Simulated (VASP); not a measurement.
# Zn12P in VASP: single point with PBE

Aim: the single point of Zn12P with PBE.

All numbers are computed with VASP 6.6.1; they aren't measurements. Logs are shortened: lines on timing, memory, paths and dates and some standing lists are left out, and cuts for length are marked.

### 1 The cell of the first run

The cell holds a slab with vacuum, 13 atoms: a = 5.320 Å, b = 5.320 Å, c = 15.937 Å, α = 90.00°, β = 90.00°, γ = 60.00°.

### 2 Single point, PBE

INCAR reads:

```
PREC = Accurate ; ENCUT = 520
EDIFF = 1E-7 ; ISMEAR = -1
SIGMA = 0.05 ; LREAL = False
LASPH = True ; NELM = 100
ALGO = Normal ; ISIF = 2
LWAVE = False ; LCHARG = True
GGA = PE ; LELF = True
LVHAR = True ; NBANDS = 86
```

KPOINTS reads:

```
Automatic mesh
0
Gamma
  5 5 1
```

POSCAR reads:

```
Zn12P
1.0
    5.3200000000      0.0000000000      0.0000000000
    2.6600000000      4.6072550000      0.0000000000
    0.0000000000      0.0000000000     15.9369600000
Zn P
12 1
Direct
    0.0000000000      0.0000000000      0.0627472241
    0.5000000000      0.0000000000      0.0627472241
   -0.0000000543      0.5000001085      0.0627472241
    0.4999999457      0.5000001085      0.0627472241
   -0.1736070564      0.3439772706      0.2154653083
    0.3286239775      0.3420309924      0.2143148380
   -0.1762694589      0.8512077148      0.2155404795
    0.3230327498      0.8504942748      0.2162762534
   -0.0033954698     -0.0012237222      0.3864684984
    0.4967735703     -0.0012554113      0.3727411627
    0.0088106861      0.5150541917      0.3569785580
    0.4706034920      0.5133362490      0.3606370349
    0.7930664113      0.4209280797      0.4695909383
```

Potentials or basis: VASP PAW PBE potentials, release 64 (Zn, P).

The run is started by

```
$ cat potpaw_PBE.64/Zn/POTCAR potpaw_PBE.64/P/POTCAR > POTCAR
$ mpirun -np 1 vasp_std > vasp.out
```

OUTCAR:

```text
PREC = Accurate
   ENCUT = 520
   EDIFF = 1E-7
   ISMEAR = -1
   LREAL = False
   LASPH = True
   NELM = 100
   ISIF = 2
   GGA = PE

 ion  position               nearest neighbor table
   1  0.000  0.000  0.063-   4 2.66   3 2.66   2 2.66   2 2.66   3 2.66   4 2.66   7 2.86   8 2.86
                             5 2.90
   2  0.500  0.000  0.063-   3 2.66   4 2.66   1 2.66   1 2.66   4 2.66   3 2.66   7 2.86   8 2.87
                             6 2.88
   3  1.000  0.500  0.063-   2 2.66   1 2.66   4 2.66   4 2.66   1 2.66   2 2.66   6 2.85   5 2.87
                             7 2.92
   4  0.500  0.500  0.063-   1 2.66   2 2.66   3 2.66   3 2.66   2 2.66   1 2.66   6 2.85   5 2.86
                             8 2.93
   5  0.826  0.344  0.215-   7 2.63   8 2.63   6 2.65   6 2.67   8 2.69   7 2.69  11 2.78  12 2.84
                             4 2.86   3 2.87   1 2.90
   6  0.329  0.342  0.214-   7 2.62   8 2.63   5 2.65   5 2.67   8 2.69   7 2.70  11 2.71  12 2.74
                             3 2.85   4 2.85   2 2.88  10 2.98
   7  0.824  0.851  0.216-   6 2.62   5 2.63   8 2.65   8 2.67   5 2.69   6 2.70  11 2.74   2 2.86
                             1 2.86   3 2.92  10 2.92
   8  0.323  0.850  0.216-   6 2.63   5 2.63   7 2.65   7 2.67   5 2.69   6 2.69  12 2.78   1 2.86
                             2 2.87  10 2.90   4 2.93
   9  0.997  0.999  0.386-  13 2.35  11 2.58  12 2.59  10 2.67  10 2.67  12 2.80  11 2.82
  10  0.497  0.999  0.373-  12 2.66  11 2.66   9 2.67   9 2.67  12 2.68  11 2.69   8 2.90   7 2.92
                             6 2.98
  11  0.009  0.515  0.357-  13 2.32  12 2.45   9 2.58  10 2.66  10 2.69   6 2.71   7 2.74   5 2.78
                             9 2.82  12 2.87
  12  0.471  0.513  0.361-  13 2.31  11 2.45   9 2.59  10 2.66  10 2.68   6 2.74   8 2.78   9 2.80
                             5 2.84  11 2.87
  13  0.793  0.421  0.470-  12 2.31  11 2.32   9 2.35

  LATTYP: Found a hexagonal cell.
 ALAT       =     5.3199998717
 C/A-ratio  =     2.9956692452

  Lattice vectors:

 A1 = (  -2.6600000000,  -4.6072550000,   0.0000000000)
 A2 = (   5.3200000000,   0.0000000000,   0.0000000000)
 A3 = (   0.0000000000,   0.0000000000,  15.9369600000)

Analysis of symmetry for initial positions (statically):
=====================================================================
 Subroutine PRICEL returns:
 Original cell was already a primitive cell.

 Routine SETGRP: Setting up the symmetry group for a
 hexagonal supercell.

 Subroutine GETGRP returns: Found  1 space group operations
 (whereof  1 operations were pure point group operations)
 out of a pool of 24 trial point group operations.

The static configuration has the point symmetry C_1 .

Analysis of symmetry for dynamics (positions and initial velocities):
=====================================================================
 Subroutine PRICEL returns:
 Original cell was already a primitive cell.

 Routine SETGRP: Setting up the symmetry group for a
 hexagonal supercell.

 Subroutine GETGRP returns: Found  1 space group operations
 (whereof  1 operations were pure point group operations)
 out of a pool of 24 trial point group operations.

The dynamic configuration has the point symmetry C_1 .

 Subroutine INISYM returns: Found  1 space group operations
 (whereof  1 operations are pure point group operations),
 and found     1 'primitive' translations

----------------------------------------------------------------------------------------

                                     Primitive cell

  volume of cell :     390.6244

  direct lattice vectors                    reciprocal lattice vectors
     5.320000000  0.000000000  0.000000000     0.187969925 -0.108524490  0.000000000
     2.660000000  4.607255000  0.000000000     0.000000000  0.217048980  0.000000000
     0.000000000  0.000000000 15.936960000     0.000000000  0.000000000  0.062747224

  length of vectors
     5.320000000  5.319999872 15.936960000     0.217048975  0.217048980  0.062747224

  position of ions in fractional coordinates (direct lattice)
     0.000000000  0.000000000  0.062747224
[... 38 lines left out ...]

  Cartesian coordinates                     Fractional coordinates (reciprocal lattice)
     0.037593985 -0.021704898  0.000000000     0.200000000  0.000000000  0.000000000
     0.000000000  0.043409796  0.000000000     0.000000000  0.200000000  0.000000000
     0.000000000  0.000000000  0.062747224     0.000000000  0.000000000  1.000000000

  Length of vectors
     0.043409795  0.043409796  0.062747224

  Shift w.r.t. Gamma in fractional coordinates (k-lattice)
     0.000000000  0.000000000  0.000000000

 Subroutine IBZKPT returns following result:
 ===========================================

 Found     13 irreducible k-points:

 Following reciprocal coordinates:
            Coordinates               Weight
  0.000000  0.000000  0.000000      1.000000
  0.200000  0.000000  0.000000      2.000000
  0.200000  0.200000  0.000000      2.000000
  0.000000  0.200000  0.000000      2.000000
  0.400000  0.000000  0.000000      2.000000
  0.400000  0.400000  0.000000      2.000000
  0.000000  0.400000  0.000000      2.000000
  0.400000  0.200000  0.000000      2.000000
  0.200000  0.400000  0.000000      2.000000
 -0.200000  0.200000  0.000000      2.000000
 -0.400000  0.200000  0.000000      2.000000
  0.400000 -0.400000  0.000000      2.000000
 -0.200000  0.400000  0.000000      2.000000
   k-points           NKPTS =     13   k-points in BZ     NKDIM =     13   number of bands    NBANDS=     86
   number of dos      NEDOS =    301   number of ions     NIONS =     13
   total plane-waves  NPLWV = 192000
   dimension x,y,z NGX =    40 NGY =   40 NGZ =  120
   dimension x,y,z NGXF=    80 NGYF=   80 NGZF=  240
   ions per type =              12   1
   NGX,Y,Z   is equivalent  to a cutoff of  12.50, 12.50, 12.52 a.u.
   NGXF,Y,Z  is equivalent  to a cutoff of  25.00, 25.00, 25.04 a.u.
 SYSTEM =  unknown system
   PREC   = accura    normal or accurate (medium, high low for compatibility)
   ISTART =      0    job   : 0-new  1-cont  2-samecut
   ICHARG =      2    charge: 1-file 2-atom 10-const
   ISPIN  =      1    spin polarized calculation?
   LNONCOLLINEAR =      F non collinear calculations
   LSORBIT =      F    spin-orbit coupling
   LASPH  =      T    aspherical Exc in radial PAW
   ENCUT  =  520.0 eV  38.22 Ry    6.18 a.u.   9.89  9.89 29.63*2*pi/ulx,y,z
   NELM   =    100;   NELMIN=  2; NELMDL= -5     # of ELM steps
   EDIFF  = 0.1E-06   stopping-criterion for ELM
   LREAL  =      F    real-space projection
   EDIFFG = 0.1E-05   stopping-criterion for IOM
   NSW    =      0    number of steps for IOM
   IBRION =     -1    ionic relax: 0-MD 1-quasi-New 2-CG
   NFREE  =      0    steps in history (QN), initial steepest desc. (CG)
   ISIF   =      2    stress and relaxation
   ISYM   =      2    0-nonsym 1-usesym 2-fastsym
   POTIM  = 0.5000    time-step for ionic-motion
   TEBEG  =    0.0;   TEEND  =   0.0 temperature during run
   PSTRESS=    0.0 pullay stress
   NELECT =     149.0000    total number of electrons
   NUPDOWN=      -1.0000    fix difference up-down
   EMIN   =  10.00;   EMAX   =-10.00  energy-range for DOS
   EFERMI =   0.00;   METHOD = LEGACY
   ISMEAR =    -1;   SIGMA  =   0.05  broadening in eV -4-tet -1-fermi 0-gaus
   EFERMI_NEDOS =   21; number of points for ismear=-14 and -15
   IALGO  =     38    algorithm
   IMIX   =      4    mixing-type and parameters
     AMIX     =   0.40;   BMIX     =  1.00
     AMIX_MAG =   1.60;   BMIX_MAG =  1.00
  volume/ion in A,a.u.               =      30.05       202.77
  Fermi-wavevector in a.u.,A,eV,Ry     =   1.187273  2.243620 19.178995  1.409616
  Thomas-Fermi vector in A             =   2.323428
   LORBIT       =      0    0 simple, 1 ext, 2 COOP (PROOUT), +10 PAW based schemes
   GGA     = PE    functional components
   LHFCALC =     F    Hartree Fock is set to
   AEXX    =    0.0000 exact exchange contribution
   IVDW    =     0    specifies the selected vdW correction
   LEPSILON=     F    determine dielectric tensor
   LRPA    =     F    only Hartree local field effects (RPA)
 non-spin polarized calculation
  energy-cutoff  :      520.00
  volume of cell :      390.62
 maximum number of plane-waves:     10547
   NGX = 19   NGY = 19   NGZ = 59

 number of electron     148.9999974 magnetization

 Free energy of the ion-electron system (eV)
  ---------------------------------------------------
  ext. energy  EPLUGINS =         0.00000000
  ---------------------------------------------------
  free energy    TOTEN  =       -17.05705096 eV

  energy without entropy =      -17.03304272  energy(sigma->0) =      -17.04504684

 E-fermi :  -0.5770     XC(G=0):  -6.7904

 val. band max:       -0.6189077760   @ k =   0.2000   0.0000   0.0000
 cond. band min:      -0.4578064068   @ k =   0.0000   0.4000   0.0000
 fundamental gap:      0.1611013692
 Fermi energy:        -0.5769869983

 k-point     1 :       0.0000    0.0000    0.0000
  band No.  band energies     occupation
      1     -11.6233      2.00000
      2     -10.1672      2.00000
      3      -9.0435      2.00000
      4      -8.9365      2.00000
      5      -8.8440      2.00000
      6      -8.8256      2.00000
[... 1146 lines left out ...]
     85       4.3408      0.00000
     86       4.5076      0.00000

------------------------ aborting loop because EDIFF is reached ----------------------------------------

  FORCE on cell =-STRESS in cart. coord.  units (eV):
  Direction    XX          YY          ZZ          XY          YZ          ZX
  --------------------------------------------------------------------------------------
  -------------------------------------------------------------------------------------
  Total        2.6741543      0.2575024     -0.3299746     -0.0053808     -0.8437114      0.0451644
  in kB       10.9682586      1.0561666     -1.3534173     -0.0220697     -3.4605499      0.1852452
  external PRESSURE =       3.5570026 kB  Pullay stress =       0.0000000 kB

 VOLUME and BASIS-vectors are now :
 -----------------------------------------------------------------------------
  energy-cutoff  :      520.00
  volume of cell :      390.62
      direct lattice vectors                 reciprocal lattice vectors
     5.320000000  0.000000000  0.000000000     0.187969925 -0.108524490  0.000000000
     2.660000000  4.607255000  0.000000000     0.000000000  0.217048980  0.000000000
     0.000000000  0.000000000 15.936960000     0.000000000  0.000000000  0.062747224

 POSITION                                       TOTAL-FORCE (eV/Angst)
 -----------------------------------------------------------------------------------
      0.00000      0.00000      1.00000         0.001852     -0.137064     -0.001468
      2.66000      0.00000      1.00000        -0.006495      0.091112      0.034200
      6.65000      2.30363      1.00000         0.169733      0.071922      0.018971
      3.99000      2.30363      1.00000        -0.174496      0.076336      0.012952
      5.31139      1.58479      3.43386         0.001411      0.005709      0.004038
      2.65808      1.57582      3.41553        -0.001303      0.001642     -0.004733
      6.64646      3.92173      3.43506         0.001415      0.003134     -0.000580
      3.98085      3.91844      3.44679        -0.001110      0.003179     -0.001431
      7.95868      4.60162      6.15913         0.002957     -0.018857      0.053500
      5.29950      4.60147      5.94036         0.001900      0.016767     -0.143625
      1.41692      2.37299      5.68915        -0.017117      0.034976      0.016045
      3.86908      2.36507      5.74746         0.021560      0.034505     -0.001132
      5.33878      1.93932      7.48385        -0.000309     -0.183362      0.013264
 -----------------------------------------------------------------------------------
    total drift:                               -0.000870      0.000607      0.003651

  FREE ENERGIE OF THE ION-ELECTRON SYSTEM (eV)
  ---------------------------------------------------
  free  energy   TOTEN  =       -17.0570509591 eV

  energy  without entropy=      -17.0330427152  energy(sigma->0) =      -17.04504684
```

Wall time 28 min (1 thread of Intel Xeon 8259CL, shared host); peak memory 0.63 GiB.

Results:

* Free energy: -17.0571 eV
* Largest force: 0.191 eV/Å
* Band gap on the k mesh: zero (an odd number of electrons rules out a gap without spin polarisation)

Forces in eV/Å, atoms in the order of the input:
```
Zn   0.002 -0.137 -0.001
Zn  -0.006  0.091  0.034
Zn   0.170  0.072  0.019
Zn  -0.174  0.076  0.013
Zn   0.001  0.006  0.004
Zn  -0.001  0.002 -0.005
Zn   0.001  0.003 -0.001
Zn  -0.001  0.003 -0.001
Zn   0.003 -0.019  0.053
Zn   0.002  0.017 -0.144
Zn  -0.017  0.035  0.016
Zn   0.022  0.035 -0.001
P    0.000 -0.183  0.013
```

Levels at points of the mesh, in eV from the Fermi level:
```tsv
k point	band 71	band 72	band 73	band 74	band 75	band 76	band 77	band 78	band 79	band 80
(0.00, 0.00, 0.00)	-1.69	-1.64	-1.49	-1.42	-1.14	-0.83	0.34	1.04	1.05	1.27
```

Caveat: there is no dipole correction, which matters where the two faces differ.

The gap in the log of VASP goes by the Fermi energy; the results here count the filled bands.